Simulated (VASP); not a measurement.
# LiSiH4F in VASP: single point with PBE

Aim: the single point of LiSiH4F with PBE.

Everything below comes from runs of VASP 6.6.1. Logs are shortened: lines on timing, memory, paths and dates and some standing lists are left out, and cuts for length are marked.

## (1) The cell of the first run

The cell holds a disordered packing, 21 atoms: a = 7.074 Å, b = 7.074 Å, c = 7.074 Å, α = 90.00°, β = 90.00°, γ = 90.00°.

## (2) Single point, PBE

File INCAR:

```
PREC = Accurate
ENCUT = 650
EDIFF = 1E-6
ISMEAR = -1
SIGMA = 0.02
LREAL = F
LASPH = T
NELM = 120
ALGO = Normal
ISIF = 2
LWAVE = F
LCHARG = F
GGA = PE
NBANDS = 43
GGA_COMPAT = F
```

File KPOINTS:

```
Automatic mesh
0
Gamma
  1 1 1
```

File POSCAR:

```
LiSiH4F
1.0
    7.0740440000      0.0000000000      0.0000000000
    0.0000000000      7.0740440000      0.0000000000
    0.0000000000      0.0000000000      7.0740440000
Si H Li F
3 12 3 3
Direct
    0.7985672693      0.1168355752      0.2958562316
    0.5580117964      0.8597910898      0.9215944939
    0.1954751766      0.2600068645      0.6174403213
    0.6103439560      0.1862583835      0.2525995032
    0.9386285977      0.2840101079      0.3249767742
    0.8474784720     -0.0294739473      0.4486401272
    0.8058898135     -0.0058241085      0.1270984461
    0.3980749908      0.7964185691      0.7853640718
    0.7394497405      0.7580670971      0.9063415495
    0.5951334201      1.0605390637      0.8720047543
    0.5114613367      0.8738848670      1.1175644370
    0.2160998716      0.1621703229      0.4213431525
    0.1461964330      0.4652218731      0.6389273236
    0.0348032893      0.1516671369      0.6977904011
    0.3421522399      0.2026846313      0.7631985326
    0.3376710691      0.5875705608      0.1451644915
    0.6019611979      0.6202675584      0.5360865723
    0.6265864334      0.3222484904      0.8393218928
    0.3844335715      0.6491901945      0.4118294995
    0.7178779210      0.4456149835      0.6584635323
    0.4824821559      0.4701836743      0.9985660253
```

Potentials or basis: VASP PAW PBE potentials, release 64 (Si, H, Li_sv, F).

Command:

```sh
$ cat potpaw_PBE.64/Si/POTCAR potpaw_PBE.64/H/POTCAR potpaw_PBE.64/Li_sv/POTCAR potpaw_PBE.64/F/POTCAR > POTCAR
$ mpirun -np 1 vasp_gam > vasp.out
```

OUTCAR:

```text
PREC = Accurate
   ENCUT = 650
   EDIFF = 1E-6
   ISMEAR = -1
   LREAL = F
   LASPH = T
   NELM = 120
   ISIF = 2
   GGA = PE

 ion  position               nearest neighbor table
   1  0.799  0.117  0.296-   4 1.45   7 1.48   6 1.54   5 1.56
   2  0.558  0.860  0.922-  11 1.43   9 1.48  10 1.49   8 1.55
   3  0.195  0.260  0.617-  14 1.48  13 1.50  15 1.52  12 1.56
   4  0.610  0.186  0.253-   1 1.45
   5  0.939  0.284  0.325-   1 1.56
   6  0.847  0.971  0.449-   1 1.54
   7  0.806  0.994  0.127-   1 1.48
   8  0.398  0.796  0.785-   2 1.55
   9  0.739  0.758  0.906-   2 1.48
  10  0.595  0.061  0.872-   2 1.49
  11  0.511  0.874  0.118-   2 1.43
  12  0.216  0.162  0.421-   3 1.56
  13  0.146  0.465  0.639-   3 1.50
  14  0.035  0.152  0.698-   3 1.48
  15  0.342  0.203  0.763-   3 1.52
  16  0.338  0.588  0.145-  21 1.68  19 1.96
  17  0.602  0.620  0.536-  20 1.72  19 1.78
  18  0.627  0.322  0.839-  20 1.68  21 1.84
  19  0.384  0.649  0.412-  17 1.78  16 1.96
  20  0.718  0.446  0.658-  18 1.68  17 1.72
  21  0.482  0.470  0.999-  16 1.68  18 1.84

  LATTYP: Found a simple cubic cell.
 ALAT       =     7.0740440000

  Lattice vectors:

 A1 = (   7.0740440000,   0.0000000000,   0.0000000000)
 A2 = (   0.0000000000,   7.0740440000,   0.0000000000)
 A3 = (   0.0000000000,   0.0000000000,   7.0740440000)

Analysis of symmetry for initial positions (statically):
=====================================================================
 Subroutine PRICEL returns:
 Original cell was already a primitive cell.

 Routine SETGRP: Setting up the symmetry group for a
 simple cubic supercell.

 Subroutine GETGRP returns: Found  1 space group operations
 (whereof  1 operations were pure point group operations)
 out of a pool of 48 trial point group operations.

The static configuration has the point symmetry C_1 .

Analysis of symmetry for dynamics (positions and initial velocities):
=====================================================================
 Subroutine PRICEL returns:
 Original cell was already a primitive cell.

 Routine SETGRP: Setting up the symmetry group for a
 simple cubic supercell.

 Subroutine GETGRP returns: Found  1 space group operations
 (whereof  1 operations were pure point group operations)
 out of a pool of 48 trial point group operations.

The dynamic configuration has the point symmetry C_1 .

 Subroutine INISYM returns: Found  1 space group operations
 (whereof  1 operations are pure point group operations),
 and found     1 'primitive' translations

----------------------------------------------------------------------------------------

                                     Primitive cell

  volume of cell :     354.0000

  direct lattice vectors                    reciprocal lattice vectors
     7.074044000  0.000000000  0.000000000     0.141361858  0.000000000  0.000000000
     0.000000000  7.074044000  0.000000000     0.000000000  0.141361858  0.000000000
     0.000000000  0.000000000  7.074044000     0.000000000  0.000000000  0.141361858

  length of vectors
     7.074044000  7.074044000  7.074044000     0.141361858  0.141361858  0.141361858

  position of ions in fractional coordinates (direct lattice)
     0.798567269  0.116835575  0.295856232
     0.558011796  0.859791090  0.921594494
     0.195475177  0.260006864  0.617440321
     0.610343956  0.186258383  0.252599503
     0.938628598  0.284010108  0.324976774
     0.847478472  0.970526053  0.448640127
[... 13 lines left out ...]
     0.717877921  0.445614984  0.658463532
     0.482482156  0.470183674  0.998566025

  ion indices of the primitive-cell ions
   primitive index   ion index
                 1           1
                 2           2
                 3           3
                 4           4
                 5           5
                 6           6
[... 13 lines left out ...]
                20          20
                21          21

----------------------------------------------------------------------------------------

 KPOINTS: Automatic mesh

Automatic generation of k-mesh.
 Grid dimensions read from file:
 generate k-points for:    1    1    1

 Generating k-lattice:

  Cartesian coordinates                     Fractional coordinates (reciprocal lattice)
     0.141361858  0.000000000  0.000000000     1.000000000  0.000000000  0.000000000
     0.000000000  0.141361858  0.000000000     0.000000000  1.000000000  0.000000000
     0.000000000  0.000000000  0.141361858     0.000000000  0.000000000  1.000000000

  Length of vectors
     0.141361858  0.141361858  0.141361858

  Shift w.r.t. Gamma in fractional coordinates (k-lattice)
     0.000000000  0.000000000  0.000000000

 Subroutine IBZKPT returns following result:
 ===========================================

 Found      1 irreducible k-points:

 Following reciprocal coordinates:
            Coordinates               Weight
  0.000000  0.000000  0.000000      1.000000
   k-points           NKPTS =      1   k-points in BZ     NKDIM =      1   number of bands    NBANDS=     43
   number of dos      NEDOS =    301   number of ions     NIONS =     21
   total plane-waves  NPLWV = 216000
   dimension x,y,z NGX =    60 NGY =   60 NGZ =   60
   dimension x,y,z NGXF=   120 NGYF=  120 NGZF=  120
   ions per type =               3  12   3   3
   NGX,Y,Z   is equivalent  to a cutoff of  14.10, 14.10, 14.10 a.u.
   NGXF,Y,Z  is equivalent  to a cutoff of  28.20, 28.20, 28.20 a.u.
 SYSTEM =  unknown system
   PREC   = accura    normal or accurate (medium, high low for compatibility)
   ISTART =      0    job   : 0-new  1-cont  2-samecut
   ICHARG =      2    charge: 1-file 2-atom 10-const
   ISPIN  =      1    spin polarized calculation?
   LNONCOLLINEAR =      F non collinear calculations
   LSORBIT =      F    spin-orbit coupling
   LASPH  =      T    aspherical Exc in radial PAW
   ENCUT  =  650.0 eV  47.77 Ry    6.91 a.u.  14.71 14.71 14.71*2*pi/ulx,y,z
   NELM   =    120;   NELMIN=  2; NELMDL= -5     # of ELM steps
   EDIFF  = 0.1E-05   stopping-criterion for ELM
   LREAL  =      F    real-space projection
   EDIFFG = 0.1E-04   stopping-criterion for IOM
   NSW    =      0    number of steps for IOM
   IBRION =     -1    ionic relax: 0-MD 1-quasi-New 2-CG
   NFREE  =      0    steps in history (QN), initial steepest desc. (CG)
   ISIF   =      2    stress and relaxation
   ISYM   =      2    0-nonsym 1-usesym 2-fastsym
   POTIM  = 0.5000    time-step for ionic-motion
   TEBEG  =    0.0;   TEEND  =   0.0 temperature during run
   PSTRESS=    0.0 pullay stress
   NELECT =      54.0000    total number of electrons
   NUPDOWN=      -1.0000    fix difference up-down
   EMIN   =  10.00;   EMAX   =-10.00  energy-range for DOS
   EFERMI =   0.00;   METHOD = LEGACY
   ISMEAR =    -1;   SIGMA  =   0.02  broadening in eV -4-tet -1-fermi 0-gaus
   EFERMI_NEDOS =   21; number of points for ismear=-14 and -15
   IALGO  =     38    algorithm
   IMIX   =      4    mixing-type and parameters
     AMIX     =   0.40;   BMIX     =  1.00
     AMIX_MAG =   1.60;   BMIX_MAG =  1.00
  volume/ion in A,a.u.               =      16.86       113.76
  Fermi-wavevector in a.u.,A,eV,Ry     =   0.874725  1.652991 10.410420  0.765144
  Thomas-Fermi vector in A             =   1.994296
   LORBIT       =      0    0 simple, 1 ext, 2 COOP (PROOUT), +10 PAW based schemes
   GGA     = PE    functional components
   LHFCALC =     F    Hartree Fock is set to
   AEXX    =    0.0000 exact exchange contribution
   IVDW    =     0    specifies the selected vdW correction
   LEPSILON=     F    determine dielectric tensor
   LRPA    =     F    only Hartree local field effects (RPA)
 non-spin polarized calculation
  energy-cutoff  :      650.00
  volume of cell :      354.00
 maximum number of plane-waves:      6651
 NGX is ok and might be reduce to    60
   NGX = 29   NGY = 29   NGZ = 29

 number of electron      54.0000003 magnetization

 Free energy of the ion-electron system (eV)
  ---------------------------------------------------
  ext. energy  EPLUGINS =         0.00000000
  ---------------------------------------------------
  free energy    TOTEN  =       -81.74627620 eV

  energy without entropy =      -81.74627620  energy(sigma->0) =      -81.74627620

 E-fermi :  -3.0594     XC(G=0):  -5.8991

 val. band max:       -3.6910501218   @ k =   0.0000   0.0000   0.0000
 cond. band min:       1.2966169241   @ k =   0.0000   0.0000   0.0000
 fundamental gap:      4.9876670459
 Fermi energy:        -3.0594294280

 k-point     1 :       0.0000    0.0000    0.0000
  band No.  band energies     occupation
      1     -46.3923      2.00000
      2     -45.8684      2.00000
      3     -45.8422      2.00000
      4     -23.0675      2.00000
      5     -22.9404      2.00000
      6     -22.4196      2.00000
[... 31 lines left out ...]
     38       4.4897      0.00000
     39       4.5712      0.00000
 [bands above 39 left out]

------------------------ aborting loop because EDIFF is reached ----------------------------------------

  FORCE on cell =-STRESS in cart. coord.  units (eV):
  Direction    XX          YY          ZZ          XY          YZ          ZX
  --------------------------------------------------------------------------------------
  -------------------------------------------------------------------------------------
  Total        0.8788488     -1.6559438     -0.2486070     -0.4558630     -1.4768096     -3.4332734
  in kB        3.9776035     -7.4946768     -1.1251764     -2.0632017     -6.6839289    -15.5387365
  external PRESSURE =      -1.5474166 kB  Pullay stress =       0.0000000 kB

 VOLUME and BASIS-vectors are now :
 -----------------------------------------------------------------------------
  energy-cutoff  :      650.00
  volume of cell :      354.00
      direct lattice vectors                 reciprocal lattice vectors
     7.074044000  0.000000000  0.000000000     0.141361858  0.000000000  0.000000000
     0.000000000  7.074044000  0.000000000     0.000000000  0.141361858  0.000000000
     0.000000000  0.000000000  7.074044000     0.000000000  0.000000000  0.141361858

 POSITION                                       TOTAL-FORCE (eV/Angst)
 -----------------------------------------------------------------------------------
      5.64910      0.82650      2.09290         1.149745      0.041924      0.680127
      3.94740      6.08220      6.51940        -0.064423     -0.137796     -1.513034
      1.38280      1.83930      4.36780        -0.253931     -0.712862      0.232170
      4.31760      1.31760      1.78690        -0.851742      0.394806      0.667286
      6.63990      2.00910      2.29890        -0.630448     -0.828320     -0.513603
      5.99510      6.86554      3.17370        -0.627300      0.569271     -0.131485
[... 13 lines left out ...]
      5.07830      3.15230      4.65800         0.305232      0.102930     -0.507174
      3.41310      3.32610      7.06390         0.195106     -0.176754     -0.222163
 -----------------------------------------------------------------------------------
    total drift:                               -0.000798      0.000232      0.000191

  FREE ENERGIE OF THE ION-ELECTRON SYSTEM (eV)
  ---------------------------------------------------
  free  energy   TOTEN  =       -81.7462762029 eV

  energy  without entropy=      -81.7462762029  energy(sigma->0) =      -81.74627620
```

Wall time 64 s (1 thread of Intel Xeon 8481C, shared host); peak memory 0.49 GiB.

What came out:

* Free energy: -81.7463 eV
* Pressure: -0.2 GPa
* Largest force: 1.521 eV/Å

Forces on the atoms (eV/Å):
```
Si   1.150  0.042  0.680
Si  -0.064 -0.138 -1.513
Si  -0.254 -0.713  0.232
H   -0.852  0.395  0.667
H   -0.630 -0.828 -0.514
H   -0.627  0.569 -0.131
H    0.925  0.034 -0.518
H    0.674  0.183  0.612
H    0.066 -0.135 -0.282
H    0.120 -0.010 -0.211
H   -0.751 -0.208  1.082
H    0.376  0.782  0.791
H    0.243 -0.279 -0.395
H   -0.317 -0.085  0.072
H    0.078  0.227 -0.603
Li   0.165  0.130  1.262
Li  -0.496 -0.113 -0.232
Li  -0.506  0.356  0.492
F    0.200 -0.135 -0.762
F    0.305  0.103 -0.507
F    0.195 -0.177 -0.222
```

Levels at points of the mesh, in eV from the Fermi level:
```
           k point  band 25  band 26  band 27  band 28  band 29  band 30
(0.00, 0.00, 0.00)    -1.04    -0.80    -0.63     4.36     4.91     5.48
```

Caveat: the k points lie up to 0.89 Å⁻¹ apart, too coarse for converged energies, forces and pressures.
